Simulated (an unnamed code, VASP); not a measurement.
# BiSb in two plane-wave programs, part 2 of 2

Aim: how closely do two programs agree when they are given the same cell, functional and k mesh? The cell is generated by rule, not measured, and may not be a known phase. The cell is taken from a series of runs on this material, whose earlier steps may have relaxed, scaled, displaced or heated it; both programs get it as it stands.

VASP 6.6.1 and the unnamed code.

So far: The structure; VASP: zone-centre phonons, PBEsol.

The structure was built from a prototype and need not be the compound's stable phase.

## Step 3: unnamed code: zone-centre phonons, PBEsol

Level of this step: the unnamed code beside VASP: Kohn-Sham DFT, plane waves, PBEsol (unnamed code).

The unnamed code runs on its default PAW (the set named soft_2) files.

The same cell, functional, mesh and smearing now go to the unnamed code, which takes its cutoff from its data sets.

Contents of input.yaml:

```yaml
crystal:
  lattice:
    - [5.2959251457, 0.0, 0.0]
    - [-2.6479625729, 4.5864057127, 0.0]
    - [0.0, 0.0, 6.5944946435]
  atoms:
    - { symbol: Bi, position: [0.3333333333, 0.6666666667, 0.2290253502] }
    - { symbol: Bi, position: [0.6666666667, 0.3333333333, 0.7290253502] }
    - { symbol: Sb, position: [0.6666666667, 0.3333333333, 0.2801228636] }
    - { symbol: Sb, position: [0.3333333333, 0.6666666667, 0.7801228636] }
kpoints:
  mp_grid: { grid: [9, 9, 6] }
hamiltonian:
  xc: pbesol
scf:
  occupations: { method: methfessel_paxton, width: 0.15 }
output:
  eigenvalues: true
phonons:
  method: dfpt
```

Launch:

```sh
dft run input.yaml --threads 4 --pin off --max-ram 7168MiB --backend cpu --events-out ev --progress --plain --runs-dir out
```

Numbers of over 12 decimals in the logs are rounded to 6 here.

The log of the run:

```text
Engine: dft, x86_64-unknown-linux-gnu
Pseudopotentials: kind: paw
Pseudopotential: Bi, paw, valence charge 15, recommended cutoff 420 eV (normal), Bi.paw
Pseudopotential: Sb, paw, valence charge 15, recommended cutoff 420 eV (normal), Sb.paw
Functional definition: PBEsol
  exchange = pbesol_x
  correlation = pbesol_c
Crystal: 4 atoms, lattice volume = 160.175 Å³
Basis set: ecut = 420 eV, 3089 PW (Γ), exchange–correlation on 72×72×96 points (8 copies of the dense FFT grid, shifted against one another)
Bands: 36, of which v1, the nominal top of the filled ones, is band 30 counted from 1 (29 counted from 0)
Symmetry: 12 space group operations
k-points: 140 of 486 (irreducible under 2 space group operations, time reversal used)
Non-local potential: Bi, projectors of the file, l = 0: 2, l = 1: 2, l = 2: 2, l = 3: 2
Non-local potential: Sb, projectors of the file, l = 0: 2, l = 1: 2, l = 2: 2, l = 3: 2
PAW form: soft (Blöchl's): semilocal exchange-correlation on the pseudo side does not see the compensation charge
PAW frozen core: Bi, regenerated for the run's functional, and the local potential with it (the file was generated under x = pbe(κ = 0.804, μ = 0.219515), c = pbe(β = 0.066725))
PAW frozen core: Sb, regenerated for the run's functional, and the local potential with it (the file was generated under x = pbe(κ = 0.804, μ = 0.219515), c = pbe(β = 0.066725))
PAW one-centre angular grid: Bi, 590 points (default); XC on 64 Gauss nodes
PAW one-centre angular grid: Sb, 590 points (default); XC on 64 Gauss nodes
Initial density: superposition of atomic densities (neutral atoms: chi_scale 0, normalization atom), corrected by the library's trained network
Initial wavefunctions: pseudopotential atomic-orbital guess
Functional: x = pbesol(κ = 0.804, μ = 0.123457), c = pbesol(β = 0.046)
SCF iter   1: F=—  HF=-37299.528876 eV  |F-HF|=—  |Δ(HF+E_count)|=         —  Δρ=2.16e-3  dr2=5.27e-3  ethr=1.77e-3  ⟨swp⟩=6.5  Hψ=20972  notcnv=0
preconditioner: auto → LDOS  [insulator: Δε(μ)=0.101 eV  Ē_g=7.743 eV  σ=0.150 eV  W_gap=0.53  n_scr=22 (ndim 8)  ℏωp=13.1 eV  f_vac=0.129  D(μ)=1.33/eV (n_scr^D=2)  ε∞_Penn≈3.9  β→1.0]
SCF iter   2: F=—  HF=-37299.526551 eV  |F-HF|=—  |Δ(HF+E_count)|=   2.33e-3  S|Δr|=    0.00e0  Δρ=6.30e-4  dr2=7.66e-4  ethr=8.78e-6  ⟨swp⟩=2.0  Hψ=10412  notcnv=0
SCF iter   3: F=—  HF=-37299.526273 eV  |F-HF|=—  |Δ(HF+E_count)|=   2.77e-4  S|Δr|=    0.00e0  Δρ=2.82e-4  dr2=1.41e-4  ethr=1.28e-6  ⟨swp⟩=2.0  Hψ=9162  notcnv=0
SCF iter   4: F=—  HF=-37299.526229 eV  |F-HF|=—  |Δ(HF+E_count)|=   4.39e-5  S|Δr|=    0.00e0  Δρ=5.96e-5  dr2=5.22e-6  ethr=2.35e-7  ⟨swp⟩=2.0  Hψ=7755  notcnv=0
SCF iter   5: F=—  HF=-37299.526228 eV  |F-HF|=—  |Δ(HF+E_count)|=   1.71e-6  S|Δr|=    0.00e0  Δρ=2.12e-5  dr2=9.42e-7  ethr=8.70e-9  ⟨swp⟩=2.0  Hψ=9223  notcnv=0
SCF iter   6: F=—  HF=-37299.526228 eV  |F-HF|=—  |Δ(HF+E_count)|=   2.11e-7  S|Δr|=    0.00e0  Δρ=6.99e-6  dr2=7.72e-8  ethr=1.57e-9  ⟨swp⟩=2.0  Hψ=9153  notcnv=0
SCF iter   7: F=—  HF=-37299.526228 eV  |F-HF|=—  |Δ(HF+E_count)|=   4.47e-9  S|Δr|=    0.00e0  Δρ=1.95e-6  dr2=8.07e-9  ethr=1.29e-10  ⟨swp⟩=2.0  Hψ=9160  notcnv=0
SCF iter   8: F=—  HF=-37299.526228 eV  |F-HF|=—  |Δ(HF+E_count)|=   2.04e-9  S|Δr|=    0.00e0  Δρ=4.61e-7  dr2=2.62e-10  ethr=1.34e-11  ⟨swp⟩=2.0  Hψ=9163  notcnv=0
SCF iter   9: F=-37299.526228 eV  HF=-37299.526228 eV  |F-HF|=2.18e-11  |Δ(HF+E_count)|=  2.18e-10  S|Δr|=    0.00e0  Δρ=5.78e-8  dr2=5.30e-12  ethr=1.00e-12  ⟨swp⟩=8.4  Hψ=31091  notcnv=0
SCF 1 converged in 9 iterations: F = -37299.526228 eV  dr2 = 5.30e-12
  greatest PAW one-centre occupation: 0.996 electrons in one spin orbital (limit 2), on the Sb atom at site 2 (counted from 0), in its partial waves of l = 2
DFPT response loops at Γ: preconditioner auto → Kerker (q_TF=auto, 2.316 Å⁻¹) (partly filled bands, converged f_vac=0.136); β = 1.00, the filter's whole step (`scf.mixing.beta` (0.50) is not read by the response loops under this deck's `scf.mixing.preconditioner`; to damp them name `kerker` or `kerker_dos`, under which they read `scf.mixing.beta`, and type it under 1.00, their step now; both keys bind the ground state too); Broyden in place of MSR1
SCF converged after 9 iterations
Stability not checked: this state was not tested for a lower state beside it, because cold or Methfessel-Paxton smearing, or corrected tetrahedra, fill the levels in a way that the test cannot read (fill_not_monotonic; see scf.lower_state_search)
Free energy (F): -37299.526228 eV
Harris-Foulkes:  -37299.526228 eV  (|F-HF|=2.18e-11)
Internal energy: -37299.527426 eV  (E = F + TS)
E sigma→0 (E₀):  -37299.526527 eV
Entropy (-TS):   0.001198 eV (0.300 meV/atom)
Fermi energy:    7.486336 eV
--- Per-component energies (eV) ---
  E_band       = -710.167366
  E_kinetic    = 1019.310947
  E_local      = -7434.562016  (includes V_loc(G=0)·N_el)
  E_nonlocal   = 1851.192244
  E_hartree    = 2947.675292
  E_xc         = -574.600953
  E_vxc        = -480.176004  (∫ρ·V_xc dr)
  E_paw        = -30017.351306  (= ΣΔE_a)
  E_vpaw       = -1561.282174  (= ΣTr[D̂ρ^β])
  E_aug_tail   = -0.000927  (compensation charges beyond the density's cutoff)
  E_ewald      = -5092.033925
  E_core_change = 0.843218  (= ΣΔE_core)
  E_smearing   = 0.001198  (= −TS)
  E_closure    = 0.000000  (closes the sum)
  Σ components = -37299.526228   (vs F -37299.526228, Δ=0.00e0)
--- Band table (eV; the first three rows and the last of 140) ---
  k-point 0: bands = [... 26 lower, 3.9756, 5.6601, 5.6615, 5.6615, 7.4221, 7.4221, 9.4983, 9.4983, ... 2 higher]
  k-point 1: bands = [... 26 lower, 4.0579, 5.4911, 5.4911, 6.0493, 7.5392, 7.5392, 9.1383, 9.2808, ... 2 higher]
  k-point 2: bands = [... 26 lower, 4.2964, 5.0984, 5.0984, 6.5145, 7.8441, 7.8441, 8.1069, 8.7980, ... 2 higher]
  k-point 139: bands = [... 26 lower, 5.4851, 5.4851, 6.5227, 6.5227, 7.7499, 7.7499, 8.6150, 8.6150, ... 2 higher]
--- Phonons (Γ-DFPT): 4 representative perturbations + reference, on 140 of 486 k-points (Σ response iterations 12) ---
  k mesh reduced under 2 symmetry operations, with k and −k counted as one. Each operation leaves every solved perturbation unchanged. A smaller set is not used because it would not reduce the number of displacements times k-points to solve
  ASR residual: 4.979e-5 → 0.000e0 eV/Å²; symmetrization residual: 8.052e-5 eV/Å²
  ASR residual per site (eV/Å²): 4.98e-5 4.98e-5 1.53e-5 1.53e-5
  Γ frequencies (cm⁻¹): -7.77 -7.77 0.00 0.00 0.00 58.93 88.36 88.36 117.55 124.48 124.48 137.26
  non-analytic LO–TO correction: not included (Born effective charges unavailable; polar crystals: no LO–TO splitting at Γ)
```

It took 61 s on 4 threads of Intel Xeon 6975P-C (Granite Rapids), shared host; peak memory 2.8 GiB.

The column dr2 measures how far the density is from self-consistency, as an energy; F and HF (Harris–Foulkes) agree once it is small.

## Step 4: Comparison

Known differences besides the potentials themselves: the data sets hold 60 valence electrons in the unnamed code (on its default PAW (the set named soft_2) files) and 40 in VASP; the cutoff is 420 eV in the unnamed code and 500 eV in VASP; the unnamed code makes its cores anew for this functional, VASP keeps those of its PBE data sets. Total energies have different zeros and are not compared.

Compared:

```tsv
quantity	unnamed code	VASP	difference
optical mode 1 to 2 (imaginary, printed as negative) (cm⁻¹)	-7.8	-7.2	-0.6
optical mode 3 (cm⁻¹)	58.9	59.4	-0.80 %
optical mode 4 to 5 (cm⁻¹)	88.4	88.8	-0.48 %
optical mode 6 (cm⁻¹)	117.5	118.0	-0.34 %
optical mode 7 to 8 (cm⁻¹)	124.5	125.2	-0.54 %
optical mode 9 (cm⁻¹)	137.3	138.1	-0.57 %
```

Modes are paired by rising frequency, not by their patterns, so a pair may set unlike modes beside each other; they are those without the splitting of longitudinal modes.

## Step 5: Summary of results

```json
{
 "r.m.s. difference of the optical zone-centre modes, each program's sorted by frequency (zone-centre phonons, PBEsol)": "0.58 cm⁻¹",
 "difference in optical mode 3 (zone-centre phonons, PBEsol)": "-0.8 %"
}
```

**Reading.** The r.m.s. difference of the optical zone-centre modes, each program's sorted by frequency is 0.58 cm⁻¹ (zone-centre phonons, PBEsol). The data sets hold unlike numbers of valence electrons (60 in the unnamed code and 40 in VASP), so part of the differences may come from the potentials. Among the rows given in per cent, the largest difference of the zone-centre phonons, PBEsol pair is in optical mode 3, -0.8 %. How closely two codes agree says nothing of how well the functional describes the real material.

[Lines on the potential files, build, host, timing and source positions are cut from VASP's logs without a mark.]

[Logs are printed without paths, hosts, clocks, repeated set-up lines and the standing remarks that a program may print on its own settings, such as how far it seeks lower states.]

[Hosts, paths, dates, database ids (printed as entryN), source tags and the programs' standing remarks are cut or masked in the printed files.]

[VASP runs that did not converge can be left out without a line of their own.]
